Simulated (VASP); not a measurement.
A VASP calculation is set up with these files.

POSCAR:
```
SrSe
1
    0.0000000000     3.1200000000     3.1200000000
    3.1200000000     0.0000000000     3.1200000000
    3.1200000000     3.1200000000     0.0000000000
Sr Se
1 1
Direct
  0.0000000000   0.0000000000   0.0000000000
  0.5000000000   0.5000000000   0.5000000000
```

### INCAR
```
SYSTEM = SrSe
PREC = Accurate
ENCUT = 400
EDIFF = 1E-6
NELM = 25
ALGO = VeryFast
LREAL = .FALSE.
LASPH = .TRUE.
ISMEAR = 0
SIGMA = 0.05
GGA = PE
LMAXMIX = 4
LWAVE = .FALSE.
LCHARG = .FALSE.
ISIF = 2
HFSCREEN = 0.2
AEXX = 0.25
LHFCALC = .TRUE.
PRECFOCK = Fast
ISYM = 3
```

**KPOINTS**
```
Automatic mesh
0
Gamma
2 2 2
0 0 0
```

POTCAR, in this order: Sr_sv Se (PBE.64 set). Program: vasp_std.

The run wrote:

**standard output**
```
 POSCAR found type information on POSCAR SrSe
 POSCAR found :  2 types and       2 ions
 Reading from existing POTCAR
 Reading from existing POTCAR
 LDA part: xc-table for (Slater+PW92), standard interpolation
 POSCAR, INCAR and KPOINTS ok, starting setup
 WAVECAR not read
 entering main loop
       N       E                     dE             d eps       ncg     rms          rms(c)
RMM:   1    -0.105106578142E+04   -0.10511E+04   -0.47647E+03    36   0.840E+02
RMM:   2    -0.117825815975E+04   -0.12719E+03   -0.14581E+03    36   0.204E+02
RMM:   3    -0.119836026009E+04   -0.20102E+02   -0.40347E+02    36   0.125E+02
RMM:   4    -0.120185847225E+04   -0.34982E+01   -0.75345E+01    36   0.564E+01
RMM:   5    -0.120268638776E+04   -0.82792E+00   -0.29315E+01    36   0.303E+01
RMM:   6    -0.120279052683E+04   -0.10414E+00   -0.11301E+01    36   0.179E+01
RMM:   7    -0.120278831779E+04    0.22090E-02   -0.58572E+00    36   0.126E+01
RMM:   8    -0.120272271287E+04    0.65605E-01   -0.44033E+00    36   0.107E+01
RMM:   9    -0.120253845389E+04    0.18426E+00   -0.16071E+00   115   0.878E+00
RMM:  10    -0.120248452720E+04    0.53927E-01   -0.88595E-01   119   0.639E+00
RMM:  11    -0.120248068004E+04    0.38472E-02   -0.86192E-01   118   0.611E+00
RMM:  12    -0.120247773528E+04    0.29448E-02   -0.85848E-01   119   0.589E+00    0.518E+01
RMM:  13     0.598100333037E+02    0.12623E+04   -0.35562E+01   144   0.406E+01    0.130E+01
RMM:  14     0.572557006970E+02   -0.25543E+01   -0.15973E+00   118   0.855E+00    0.567E+00
RMM:  15     0.576513041605E+02    0.39560E+00   -0.89404E-01   113   0.633E+00    0.287E+00
RMM:  16     0.578014785144E+02    0.15017E+00   -0.84754E-01   114   0.590E+00    0.162E+00
RMM:  17     0.578760618558E+02    0.74583E-01   -0.80057E-01   118   0.574E+00    0.829E-01
RMM:  18     0.579262085628E+02    0.50147E-01   -0.77493E-01   115   0.565E+00    0.599E-01
RMM:  19     0.579490053986E+02    0.22797E-01   -0.82322E-01   121   0.569E+00    0.294E-01
RMM:  20     0.579551076060E+02    0.61022E-02   -0.82885E-01   124   0.559E+00    0.229E-01
RMM:  21     0.579538279769E+02   -0.12796E-02   -0.81348E-01   128   0.555E+00    0.160E-01
RMM:  22     0.579597009922E+02    0.58730E-02   -0.81753E-01   128   0.556E+00    0.100E-01
RMM:  23     0.579622494862E+02    0.25485E-02   -0.81620E-01   128   0.558E+00    0.885E-02
RMM:  24     0.579649930080E+02    0.27435E-02   -0.82112E-01   129   0.559E+00    0.114E-01
RMM:  25     0.579623862025E+02   -0.26068E-02   -0.81798E-01   128   0.559E+00

 -----------------------------------------------------------------------------
|                                                                             |
|           W    W    AA    RRRRR   N    N  II  N    N   GGGG   !!!           |
|           W    W   A  A   R    R  NN   N  II  NN   N  G    G  !!!           |
|           W    W  A    A  R    R  N N  N  II  N N  N  G       !!!           |
|           W WW W  AAAAAA  RRRRR   N  N N  II  N  N N  G  GGG   !            |
|           WW  WW  A    A  R   R   N   NN  II  N   NN  G    G                |
|           W    W  A    A  R    R  N    N  II  N    N   GGGG   !!!           |
|                                                                             |
|     The electronic self-consistency was not achieved in the given           |
|     number of steps (NELM). The forces and other quantities evaluated       |
|     might not be reliable so examine the results carefully. If you find     |
|     spurious results, we suggest increasing NELM, if you were close to      |
|     convergence or switching to a different ALGO or adjusting the           |
|     density mixing parameters otherwise.                                    |
|                                                                             |
 -----------------------------------------------------------------------------

   1 F= 0.57962386E+02 E0= 0.57962386E+02  d E =-.119694E-13
```

**OUTCAR**
```
------------------------ aborting loop EDIFF was not reached (unconverged)  ----------------------------
  FORCE on cell =-STRESS in cart. coord.  units (eV):
  Direction    XX          YY          ZZ          XY          YZ          ZX
  --------------------------------------------------------------------------------------
  Total       -5.8678762     -5.8678762     -5.8678762      0.0000000      0.0000000     -0.0000000
  in kB     -154.7739080   -154.7739080   -154.7739080      0.0000000      0.0000000     -0.0000000
  external PRESSURE =    -154.7739080 kB  Pullay stress =       0.0000000 kB
  volume of cell :       60.74
      direct lattice vectors                 reciprocal lattice vectors
     0.000000000  3.120000000  3.120000000    -0.160256410  0.160256410  0.160256410
     3.120000000  0.000000000  3.120000000     0.160256410 -0.160256410  0.160256410
     3.120000000  3.120000000  0.000000000     0.160256410  0.160256410 -0.160256410
 POSITION                                       TOTAL-FORCE (eV/Angst)
 -----------------------------------------------------------------------------------
      0.00000      0.00000      0.00000        -0.000000      0.000000      0.000000
      3.12000      3.12000      3.12000         0.000000     -0.000000     -0.000000
 -----------------------------------------------------------------------------------
    total drift:                               -0.022966     -0.060158     -0.048912
  FREE ENERGIE OF THE ION-ELECTRON SYSTEM (eV)
  ---------------------------------------------------
  free  energy   TOTEN  =        57.9623862025 eV

  energy  without entropy=       57.9623862025  energy(sigma->0) =       57.96238620

  exchange ACFDT corr.  =        -0.00000000  see jH, gK, PRB 81, 115126
```
(Selected blocks of OUTCAR.)

Problem. From input and log, find the fault in this run and mend it.

Solution. The cause: a hybrid functional was run with ALGO = VeryFast. The run did not converge; its last values are not results. Against the sound run, the energy per atom (σ→0) rises by 34.076 eV/atom; the pressure falls by 17.79 GPa; the band gap falls by 1.74 eV. To mend it, set ALGO = Normal.

The mended run (HSE06 screened hybrid, plane waves, VASP's PBE PAW potentials (set 64)) converges, and its OSZICAR ends with
```
   1 F= -.10188998E+02 E0= -.10188998E+02  d E =-.149749E-17
```

The compound is SrSe in the rock salt structure. The cell was not relaxed at this level.
